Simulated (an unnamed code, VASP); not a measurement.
## ZrB2 (ZrB2 strained to the junction's net) in two plane-wave programs

Wanted: the spread between two codes on one cell, functional and k mesh. The structure shown is the end of the unnamed-code relaxation below.

Method: plane waves, with VASP 6.6.1 beside it; PBE, in the unnamed code.

### Step 1. The starting structure

The structure is hexagonal, space group P6/mmm (No. 191). Conventional cell: a = 3.104 Å, b = 3.104 Å, c = 3.585 Å, α = 90.00°, β = 90.00°, γ = 120.00°. Zr has 12 B at 2.53 Å nearest. B has 3 B at 1.79 Å and 6 Zr at 2.53 Å nearest. Farther neighbours are not listed.

### Step 2. The unnamed code: relaxation, PBE

The unnamed code runs on its default PAW (the set named soft_2) files.

This run makes the geometry at which the two programs are then compared.

The input, input.yaml:

```yaml
crystal:
  lattice:
    - [3.104, 0.0, 0.0]
    - [-1.552, 2.6881428533, 0.0]
    - [0.0, 0.0, 3.6093899371]
  atoms:
    - { symbol: Zr, position: [0.0, 0.0, 0.0] }
    - { symbol: B, position: [0.3333333333, 0.6666666667, 0.5] }
    - { symbol: B, position: [0.6666666667, 0.3333333333, 0.5] }
kpoints:
  mp_grid: { grid: [12, 12, 9] }
scf:
  occupations: { method: fermi_dirac, width: 0.1 }
  max_iter: 150
hamiltonian:
  xc: pbe
relax:
  f_tol: 0.01
  max_steps: 40
  cell: { fix: [a, b, angles] }
```

On the command line:

```bash
$ dft run input.yaml --threads 4 --pin off --max-ram 16384MiB --backend cpu --events-out ev --progress --plain --runs-dir out
```

Numbers of over 12 decimals in the logs are rounded to 6 here.

Output:

```text
Engine: dft, aarch64-unknown-linux-gnu
Pseudopotentials: kind: paw
Pseudopotential: Zr, paw, valence charge 12, recommended cutoff 420 eV (normal), Zr.paw
Pseudopotential: B, paw, valence charge 3, recommended cutoff 420 eV (normal), B.paw
Functional definition: PBE
  parameter kappa = 0.804
  parameter beta = 0.066725
  exchange = pbe_x(kappa = kappa, mu = beta*pi^2/3)
  correlation = pbe_c(beta = beta)
Crystal: 3 atoms, lattice volume = 30.117 Å³
Basis set: ecut = 420 eV, 565 PW (Γ), exchange–correlation on 48×48×50 points (8 copies of the dense FFT grid, shifted against one another)
Bands: 13, of which v1, the nominal top of the filled ones, is band 9 counted from 1 (8 counted from 0)
Symmetry: 24 space group operations
Space group: P6/mmm (ITA 191), of the structure as read, at distance tolerance 3.1e-5 Å
k-points: 95 of 1296
Non-local potential: Zr, projectors of the file, l = 0: 3, l = 1: 2, l = 2: 2, l = 3: 2
Non-local potential: B, projectors of the file, l = 0: 2, l = 1: 2, l = 2: 1
PAW form: soft (Blöchl's): semilocal exchange-correlation on the pseudo side does not see the compensation charge
PAW one-centre angular grid: Zr, 590 points (default); XC on 64 Gauss nodes
PAW one-centre angular grid: B, 110 points (default); XC on 64 Gauss nodes
Initial density: superposition of atomic densities (neutral atoms: chi_scale 0, normalization atom), corrected by the library's trained network
Initial wavefunctions: pseudopotential atomic-orbital guess
Functional: x = pbe(κ = 0.804, μ = 0.219515), c = pbe(β = 0.066725)
SCF iter   1: F=—  HF=-4498.676583 eV  |F-HF|=—  |Δ(HF+E_count)|=         —  Δρ=1.20e-3  dr2=1.98e-4  ethr=1.77e-3  ⟨swp⟩=4.8  Hψ=6023  notcnv=0
preconditioner: auto → none  [metal: Δε(μ)=0.035 eV  Ē_g=8.920 eV  σ=0.100 eV  W_gap=0.09  n_scr=8 (ndim 8)  ℏωp=21.4 eV  f_vac=0.000  D(μ)=0.24/eV (n_scr^D=0)  sad-step TF]
SCF iter   2: F=—  HF=-4498.676564 eV  |F-HF|=—  |Δ(HF+E_count)|=   1.93e-5  Δρ=6.75e-4  dr2=8.82e-5  ethr=1.10e-6  ⟨swp⟩=2.1  Hψ=2791  notcnv=0
SCF iter   3: F=—  HF=-4498.676587 eV  |F-HF|=—  |Δ(HF+E_count)|=   2.34e-5  Δρ=2.50e-4  dr2=1.50e-5  ethr=4.90e-7  ⟨swp⟩=2.0  Hψ=2004  notcnv=0
SCF iter   4: F=—  HF=-4498.676582 eV  |F-HF|=—  |Δ(HF+E_count)|=   5.29e-6  Δρ=8.52e-5  dr2=1.40e-6  ethr=8.31e-8  ⟨swp⟩=2.8  Hψ=2072  notcnv=0
iter 5 did not close the SCF: its close was put off for the readings that it lacked (scf_convergence_deferred on its scf_iter line)
SCF iter   5: F=-4498.676581 eV  HF=-4498.676581 eV  |F-HF|=2.43e-8  |Δ(HF+E_count)|=   5.08e-7  Δρ=1.08e-5  dr2=3.21e-8  ethr=7.78e-9  ⟨swp⟩=2.0  Hψ=2085  notcnv=0
SCF iter   6: F=-4498.676581 eV  HF=-4498.676581 eV  |F-HF|=2.59e-9  |Δ(HF+E_count)|=   8.23e-9  Δρ=4.02e-6  dr2=3.38e-9  ethr=1.79e-10  ⟨swp⟩=1.3  Hψ=3772  notcnv=0
SCF 1 converged in 6 iterations: F = -4498.676581 eV  dr2 = 3.38e-9
  greatest PAW one-centre occupation: 0.996 electrons in one spin orbital (limit 2), on the Zr atom at site 0 (counted from 0), in its partial waves of l = 0
relax step   1: F+E_penalty+E_count = -4498.67658144 eV  Δ(F+E_penalty+E_count) = +0.000e0 eV  max|allowed force component| = 1.419e-16 eV/Å  Δτ_max = 0.0000 Å  P = +6.738 GPa  Ω = 30.117 Å³  fix = [a, b, alpha, beta, gamma]  reactions: a +11.655, b +11.655 GPa  (6 SCF iters, dr2 threshold 1.00e-7 eV, accepted)
[...]
relax step   3: F+E_penalty+E_count = -4498.67884067 eV  Δ(F+E_penalty+E_count) = -1.127e-3 eV  max|allowed force component| = 4.996e-16 eV/Å  Δτ_max = 0.0000 Å  P = +8.375 GPa  Ω = 29.915 Å³  energy of the carried Pulay correction = +2.676e-4 eV  fix = [a, b, alpha, beta, gamma]  reactions: a +12.590, b +12.590 GPa  (6 SCF iters, dr2 threshold 3.00e-7 eV, accepted)
[...]
relax step   4: F+E_penalty+E_count = -4498.67884587 eV  Δ(F+E_penalty+E_count) = -5.197e-6 eV  max|allowed force component| = 5.181e-16 eV/Å  Δτ_max = 0.0000 Å  P = +8.404 GPa  Ω = 29.912 Å³  energy of the carried Pulay correction = +2.723e-4 eV  fix = [a, b, alpha, beta, gamma]  reactions: a +12.606, b +12.606 GPa  (6 SCF iters, dr2 threshold 7.34e-9 eV, accepted)
[...]
relax step   5: F+E_penalty+E_count = -4498.67858313 eV  Δ(F+E_penalty+E_count) = +2.627e-4 eV  max|allowed force component| = 5.181e-16 eV/Å  Δτ_max = 0.0000 Å  P = +8.394 GPa  Ω = 29.912 Å³  fix = [a, b, alpha, beta, gamma]  reactions: a +12.601, b +12.601 GPa  stress off target by 1.97e-2 GPa on what of the cell is left free  SCF on the basis re-selected at this cell (its energy is not comparable with the rows above)  (8 SCF iters)
basis re-selected at this cell: Δ(F+E_penalty+E_count) = +2.627e-4 eV, ΔP = -0.010 GPa vs the last step (what re-selecting the basis moved, of the pressure what is left beyond the Pulay correction that the steps carried, after the strain that the cell walked since its last selection, with what the two solves' SCF thresholds leave and, on support functions, any second-order correction that the steps lacked; it is no measure of the basis error at this ecutwfc). The dense FFT grid was sized anew with the basis: this SCF ran on 24×24×24 points, the steps before it on 24×24×25, so part of this shift can come from that change (see relax.cell in the input reference). [rest of the remark cut]
SCF converged after 8 iterations
Free energy (F): -4498.678583 eV
Harris-Foulkes:  -4498.678583 eV  (|F-HF|=3.64e-12)
Internal energy: -4498.670673 eV  (E = F + TS)
E sigma→0 (E₀):  -4498.674628 eV
Entropy (-TS):   -0.007910 eV (-2.637 meV/atom)
Fermi energy:    16.266396 eV
--- Per-component energies (eV) ---
  E_band       = -17.265953
  E_kinetic    = 438.079089
  E_local      = -543.598658  (includes V_loc(G=0)·N_el)
  E_nonlocal   = 100.916940
  E_hartree    = 172.668259
  E_xc         = -229.859406
  E_vxc        = -272.536334  (∫ρ·V_xc dr)
  E_paw        = -3111.065646  (= ΣΔE_a)
  E_vpaw       = -85.463525  (= ΣTr[D̂ρ^β])
  E_aug_tail   = 0.000018  (compensation charges beyond the density's cutoff)
  E_ewald      = -1325.811267
  E_smearing   = -0.007910  (= −TS)
  E_closure    = 0.000000  (closes the sum)
  Σ components = -4498.678583   (vs F -4498.678583, Δ=0.00e0)
--- Forces (eV/Å), atoms counted from 1 ---
  atom   1  Zr    -0.00000000    -0.00000000     0.00000000
  atom   2  B      0.00000000    -0.00000000     0.00000000
  atom   3  B      0.00000000     0.00000000     0.00000000
  max |Σ_I F_I| component: 3.70e-17 eV/Å
--- Stress (GPa, compression-positive) ---
       12.601044       0.000000       0.000000
        0.000000      12.601044       0.000000
        0.000000       0.000000      -0.019746
  P = ⅓ Tr σ = 8.3941 GPa (83.941 kbar)
--- Relaxed structure (4 steps of the walk, 4 accepted, 1 SCFs on fresh bases) ---
  F+E_penalty+E_count = -4498.67858313 eV   max|allowed force component| = 5.181e-16 eV/Å   (the final SCF, on the basis selected at the relaxed cell)
  cell:  # Å, volume = 29.9120 Å³
    - [3.104000, 0, 0.0]
    - [-1.552000, 2.688143, 0.0]
    - [0.0, 0.0, 3.584854]
  atoms:
    - { symbol: Zr, position: [0, 0, 0.0] }
    - { symbol: B, position: [0.333333, 0.666667, 0.500000] }
    - { symbol: B, position: [0.666667, 0.333333, 0.500000] }
```

Elapsed: 3.1 s, on 4 threads of Arm Neoverse V2, shared host; peak memory 0.35 GiB.

### Step 3. VASP: single point, PBE

The same cell, functional, mesh and smearing now go to VASP, with its own data sets.

Lines of VASP's logs that name or quote its potential files are left out.

The input, INCAR:

```
SYSTEM = ZrB2
PREC = Accurate
ENCUT = 500
EDIFF = 1E-06
NELM = 120
ISMEAR = -1
SIGMA = 0.1
LREAL = .FALSE.
ALGO = Normal
GGA = PE
NBANDS = 15
LASPH = .TRUE.
LORBIT = 11
LWAVE = .FALSE.
LCHARG = .FALSE.
ISIF = 2
GGA_COMPAT = .FALSE.
```

The input, POSCAR:

```
ZrB2
1.0
    3.1040000000      0.0000000000      0.0000000000
   -1.5520000000      2.6881428533      0.0000000000
    0.0000000000      0.0000000000      3.5848536928
Zr B
1 2
Direct
    0.0000000000      0.0000000000      0.0000000000
    0.3333333333      0.6666666667      0.5000000000
    0.6666666667      0.3333333333      0.5000000000
```

The input, KPOINTS:

```
Automatic mesh
0
Gamma
12 12 9
0 0 0
```

PAW data sets: Zr_sv and B (PBE family, release 64).

On the command line:

```bash
$ mpirun -np 1 vasp_std
```

Output:

```text
[banner, memory and clock lines left out]
running    1 mpi-ranks, on    1 nodes
 distrk:  each k-point on    1 cores,    1 groups
 distr:  one band on    1 cores,    1 groups

 POSCAR found type information on POSCAR ZrB
 POSCAR found :  2 types and       3 ions
 LDA part: xc-table for (Slater+PW92), standard interpolation
 POSCAR, INCAR and KPOINTS ok, starting setup
 FFT: planning ... GRIDC
 FFT: planning ... GRID_SOFT
 FFT: planning ... GRID
 WAVECAR not read
 entering main loop
       N       E                     dE             d eps       ncg     rms          rms(c)
DAV:   1     0.100250375097E+03    0.10025E+03   -0.95388E+03  2858   0.117E+03
DAV:   2    -0.236081651859E+02   -0.12386E+03   -0.11961E+03  3585   0.299E+02
DAV:   3    -0.277482697386E+02   -0.41401E+01   -0.41161E+01  4646   0.472E+01
DAV:   4    -0.278115046558E+02   -0.63235E-01   -0.63220E-01  3241   0.532E+00
DAV:   5    -0.278128252163E+02   -0.13206E-02   -0.13205E-02  4434   0.536E-01    0.223E+01
DAV:   6    -0.249701271449E+02    0.28427E+01   -0.67910E+00  3500   0.179E+01    0.907E+00
DAV:   7    -0.249349898873E+02    0.35137E-01   -0.72549E-01  4088   0.541E+00    0.341E+00
DAV:   8    -0.249386046304E+02   -0.36147E-02   -0.10648E-01  3483   0.276E+00    0.503E-01
DAV:   9    -0.249344021278E+02    0.42025E-02   -0.23349E-02  3642   0.116E+00    0.219E-01
DAV:  10    -0.249340100357E+02    0.39209E-03   -0.18426E-03  3378   0.408E-01    0.379E-02
DAV:  11    -0.249340219342E+02   -0.11898E-04   -0.73274E-05  3850   0.836E-02    0.115E-02
DAV:  12    -0.249340198974E+02    0.20368E-05   -0.29480E-06  3349   0.132E-02    0.537E-03
DAV:  13    -0.249340200096E+02   -0.11222E-06   -0.28409E-07  1677   0.523E-03
   1 F= -.24934020E+02 E0= -.24930067E+02  d E =-.790698E-02
```

From OUTCAR (step 3):

```text
ion  position               nearest neighbor table
   1  0.000  0.000  0.000-   2 2.53   3 2.53   2 2.53   3 2.53   2 2.53   2 2.53   3 2.53   3 2.53
                             3 2.53   3 2.53   2 2.53   2 2.53
   2  0.333  0.667  0.500-   3 1.79   3 1.79   3 1.79   1 2.53   1 2.53   1 2.53   1 2.53   1 2.53
                             1 2.53
   3  0.667  0.333  0.500-   2 1.79   2 1.79   2 1.79   1 2.53   1 2.53   1 2.53   1 2.53   1 2.53
                             1 2.53

  LATTYP: Found a hexagonal cell.
 ALAT       =     3.1040000000
 C/A-ratio  =     1.1549142052

 Subroutine GETGRP returns: Found 24 space group operations
 (whereof 24 operations were pure point group operations)

The static configuration has the point symmetry D_6h.

 Found     95 irreducible k-points:

   k-points           NKPTS =     95   k-points in BZ     NKDIM =     95   number of bands    NBANDS=     15

   dimension x,y,z NGX =    24 NGY =   24 NGZ =   28
   dimension x,y,z NGXF=    48 NGYF=   48 NGZF=   56

   ENCUT  =  500.0 eV  36.75 Ry    6.06 a.u.   5.66  5.66  6.54*2*pi/ulx,y,z

   NELECT =      18.0000    total number of electrons

 k-points in reciprocal lattice and weights: Automatic mesh
   0.00000000  0.00000000  0.00000000       0.001
   0.08333333 -0.00000000  0.00000000       0.005
   0.16666667 -0.00000000  0.00000000       0.005
   0.25000000 -0.00000000  0.00000000       0.005
   0.33333333 -0.00000000  0.00000000       0.005
   0.41666667  0.00000000  0.00000000       0.005
   0.50000000 -0.00000000  0.00000000       0.002
   0.08333333  0.08333333  0.00000000       0.005
   0.16666667  0.08333333  0.00000000       0.009
[...]
0.33333333  0.25000000  0.44444444       0.019
   0.33333333  0.33333333  0.44444444       0.003

 average (electrostatic) potential at core
       1 -72.4605       2 -21.5539       3 -21.5539

 E-fermi :  10.8491

 k-point     1 :       0.0000    0.0000    0.0000
  band No.  band energies     occupation
    ...
      5      -2.0742      2.00000
      6       8.0761      2.00000
      7       8.2197      2.00000
      8       8.3973      2.00000
      9       8.3973      2.00000
     10      14.3848      0.00000
     11      14.3848      0.00000
     12      14.8541      0.00000
     13      14.8541      0.00000
     14      16.3491      0.00000
    ...

 k-point     2 :       0.0833   -0.0000    0.0000
  band No.  band energies     occupation
    ...
      5      -1.9305      2.00000
      6       7.9746      2.00000
      7       8.0669      2.00000
      8       8.2346      2.00000
      9       8.3950      2.00000
     10      14.1537      0.00000
     11      14.2875      0.00000
     12      14.4588      0.00000
     13      14.5915      0.00000
     14      16.7649      0.00000
    ...

 k-point     3 :       0.1667   -0.0000    0.0000
  band No.  band energies     occupation
    ...
      5      -1.5172      2.00000
      6       6.9748      2.00000
      7       7.7005      2.00000
      8       8.3501      2.00000
      9       8.5948      2.00000
     10      13.2086      0.00000
     11      14.0368      0.00000
     12      14.1841      0.00000
     13      14.8765      0.00000
     14      17.1524      0.00000
    ...

  Total        2.3832388      2.3832388      0.0399870      0.0000000      0.0000000      0.0000000
  in kB      127.6534777    127.6534777      2.1418262      0.0000000      0.0000000      0.0000000
  external PRESSURE =      85.8162605 kB  Pullay stress =       0.0000000 kB

  energy-cutoff  :      500.00
  volume of cell :       29.91
      direct lattice vectors                 reciprocal lattice vectors
     3.104000000  0.000000000  0.000000000     0.322164948  0.186002020  0.000000000
    -1.552000000  2.688142853  0.000000000     0.000000000  0.372004039  0.000000000
     0.000000000  0.000000000  3.584853693     0.000000000  0.000000000  0.278951412

 POSITION                                       TOTAL-FORCE (eV/Angst)
 -----------------------------------------------------------------------------------
      0.00000      0.00000      0.00000         0.000000      0.000000      0.000000
     -0.00000      1.79210      1.79243         0.000000     -0.000000      0.000000
      1.55200      0.89605      1.79243        -0.000000      0.000000      0.000000
 -----------------------------------------------------------------------------------
    total drift:                               -0.000000      0.000000      0.000000

  FREE ENERGIE OF THE ION-ELECTRON SYSTEM (eV)
  ---------------------------------------------------
  free  energy   TOTEN  =       -24.9340200096 eV

  energy  without entropy=      -24.9261130248  energy(sigma->0) =      -24.93006652

 total charge
# of ion       s       p       d       tot
------------------------------------------
    1        2.175   6.033   1.800  10.008
    2        0.676   1.281   0.000   1.957
    3        0.676   1.281   0.000   1.957
--------------------------------------------------
tot          3.527   8.595   1.800  13.922

[... 3 further parts left out ...]
```

The run ends at a pressure of 8.58 GPa.

### Step 4. Comparison

Known differences besides the potentials themselves: the cutoff is 420 eV in the unnamed code and 500 eV in VASP; the unnamed code's pressure holds a Pulay correction, VASP's none. Total energies have different zeros and are not compared.

Both answers:

| quantity | unnamed code | VASP | difference |
| --- | --- | --- | --- |
| pressure (GPa) | 8.39 | 8.58 | -0.19 |

### Step 5. Summary of results

| Quantity | Value |
| --- | --- |
| difference in pressure (single point, PBE) | -0.19 GPa |

What this shows: The difference in pressure is -0.19 GPa (single point, PBE), within the 1 GPa picked in this series as the mark of a large difference. Such differences can come from data sets, numerical settings and the points named under the comparisons, not from the functional's error against experiment.

[Lines on the potential files, build, host, timing and source positions are cut from VASP's logs without a mark.]

[Logs are printed without paths, hosts, clocks, repeated set-up lines and the standing remarks that a program may print on its own settings, such as how far it seeks lower states.]

[Hosts, paths, dates, database ids (printed as entryN), source tags and the programs' standing remarks are cut or masked in the printed files.]

[VASP runs that did not converge can be left out without a line of their own.]
